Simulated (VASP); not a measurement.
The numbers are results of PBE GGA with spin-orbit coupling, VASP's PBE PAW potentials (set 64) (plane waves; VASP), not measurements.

Input for VASP

### KPOINTS
```
Automatic mesh
0
Gamma
19 19 10
0 0 0
```

### POSCAR
```
Co
4.0252390
  0.6188005969   0.0000000000   0.0000000000
 -0.3094002985   0.5358970497   0.0000000000
  0.0000000000   0.0000000000   1.0000000268
Co
2
Cartesian
  0.3094006079   0.1786321713   0.2500276313
 -0.0000003094   0.3572648784   0.7499723955
```

**INCAR**
```
SYSTEM  =  Co
PREC  =  Accurate; ENCUT  =  400; LREAL  =  .FALSE.
LASPH  =  .TRUE.; ISYM  =  2; NBANDS  =  30
ICHARG  =  11
EDIFF  =  1E-7; NELM  =  100; ALGO  =  Normal
LMAXMIX  =  4
ISMEAR  =  -5
GGA  =  PE; GGA_COMPAT  =  .FALSE.
SAXIS  =  1 0 0
LSORBIT  =  .TRUE.
LWAVE  =  .FALSE.; LCHARG  =  .FALSE.; LORBIT  =  11
LORBMOM  =  .TRUE.
```

POTCAR, in this order: Co (PBE.64 set). Program: vasp_ncl. Read from the step before: CHGCAR. The INCAR's line for the spin-polarised start is left out here.

Output

### OSZICAR
```
       N       E                     dE             d eps       ncg     rms          rms(c)
DAV:   1     0.101580540080E+03    0.10158E+03   -0.67878E+03 58104   0.140E+03
DAV:   2    -0.801931666738E+01   -0.10960E+03   -0.10242E+03 57726   0.279E+02
DAV:   3    -0.139878092504E+02   -0.59685E+01   -0.57561E+01 64520   0.874E+01
DAV:   4    -0.140849760515E+02   -0.97167E-01   -0.97092E-01 70594   0.108E+01
DAV:   5    -0.140892895808E+02   -0.43135E-02   -0.43171E-02 83540   0.176E+00
DAV:   6    -0.140893972873E+02   -0.10771E-03   -0.10778E-03 74092   0.256E-01
DAV:   7    -0.140893987877E+02   -0.15004E-05   -0.15025E-05 83404   0.332E-02
DAV:   8    -0.140893988094E+02   -0.21691E-07   -0.21690E-07 64372   0.412E-03
   1 F= -.14089399E+02 E0= -.14089399E+02  d E =0.000000E+00  mag=     0.0000     0.0000     3.1799
```

File OUTCAR:
```



 magnetization (x)

# of ion       s       p       d       tot
------------------------------------------
    1       -0.000  -0.000   0.000   0.000
    2       -0.000  -0.000   0.000   0.000
--------------------------------------------------
tot         -0.000  -0.000   0.000   0.000

 magnetization (y)

# of ion       s       p       d       tot
------------------------------------------
    1        0.000  -0.000   0.000  -0.000
    2        0.000  -0.000   0.000  -0.000
--------------------------------------------------
tot          0.000  -0.000   0.000  -0.000

 magnetization (z)

# of ion       s       p       d       tot
------------------------------------------
    1       -0.014  -0.053   1.684   1.617
    2       -0.014  -0.053   1.684   1.617
--------------------------------------------------
tot         -0.029  -0.107   3.369   3.233

 orbital moment (x)

 # of ion     p       d       tot
 ----------------------------------------
  1         0.001   0.074   0.074
  2         0.001   0.074   0.074

 orbital moment (y)

 # of ion     p       d       tot
 ----------------------------------------
  1         0.000  -0.000  -0.000
  2         0.000  -0.000  -0.000

 orbital moment (z)

 # of ion     p       d       tot
 ----------------------------------------
  1         0.000   0.000   0.000
  2         0.000   0.000   0.000

 Ion:    1  E_soc:     -0.0159650

 Ion:    2  E_soc:     -0.0159650
```
(Selected blocks of OUTCAR.)

The density is held fixed in this step, so its total energy isn't self-consistent and serves only for differences between spin axes at the same density (the force theorem for magnetic anisotropy). Its stress isn't correct. Spin moments are given in the frame of SAXIS, orbital moments in the Cartesian frame, so both point along the Cartesian x axis here. The run has a spin-polarised start.

The structure comes from a computed database's Co entry (P-3m1); how it stands against other phases isn't given here. It was relaxed first. The relaxed cell has space group P6_3/mmc.
